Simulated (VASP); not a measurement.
A convergence study with VASP on Cr (bcc, AFM order): one setting is varied, all else stays as given below, so the limit is that of these other settings. The cell's lengths are 1 % over those of the tabulated start and one atom is moved, so it is off equilibrium.

```
Cr
1.0
    2.90880     0.00000     0.00000
    0.00000     2.90880     0.00000
    0.00000     0.00000     2.90880
Cr
2
Direct
  0.00000   0.00000   0.00000
  0.52083   0.50000   0.50000
```
Starting moments (μB, in the order of the record's atoms Cr Cr): 1.5 -1.5.

Level of theory: PBE GGA, VASP's PBE PAW potentials (set 64) (plane waves; VASP 6.6.1). The tightest run used: 1000 eV cut-off, 14×14×14 Γ-centred mesh, first-order Methfessel-Paxton smearing of 0.10 eV, potentials Cr_pv.

| setting | E (eV/atom) | pressure (GPa) | largest force (eV/Å) | plane waves |
|---|---|---|---|---|
| ENCUT = 150 | 0.9374 | -1147.07 | 1.490 | 112 |
| ENCUT = 200 | -8.4397 | -219.57 | 0.091 | 174 |
| ENCUT = 250 | -9.4421 | -34.80 | 0.297 | 251 |
| ENCUT = 300 | -9.5192 | -7.90 | 0.308 | 304 |
| ENCUT = 350 | -9.5167 | -7.59 | 0.306 | 378 |
| ENCUT = 400 | -9.5123 | -8.31 | 0.308 | 468 |
| ENCUT = 450 | -9.5128 | -7.66 | 0.310 | 554 |

Problem. These are the cheaper rows. Estimate the results at ENCUT = 1000, and how far the last row shown lies from them.

Solution. 
| quantity | tightest run | last row shown is off by |
|---|---|---|
| E (eV/atom) | -9.5142 | 0.0014 |
| pressure (GPa) | -6.81 | -0.84 |
| largest force (eV/Å) | 0.311 | 0.000 |

Left out are rungs that failed or repeat a setting and relaxations that didn't move; long series are thinned to 24 rows.

The compound is Cr in the bcc, AFM order structure. The cell was not relaxed at this level, it is distorted from the ideal structure. The spin order is the one that the start imposed; others were not tried in this run.
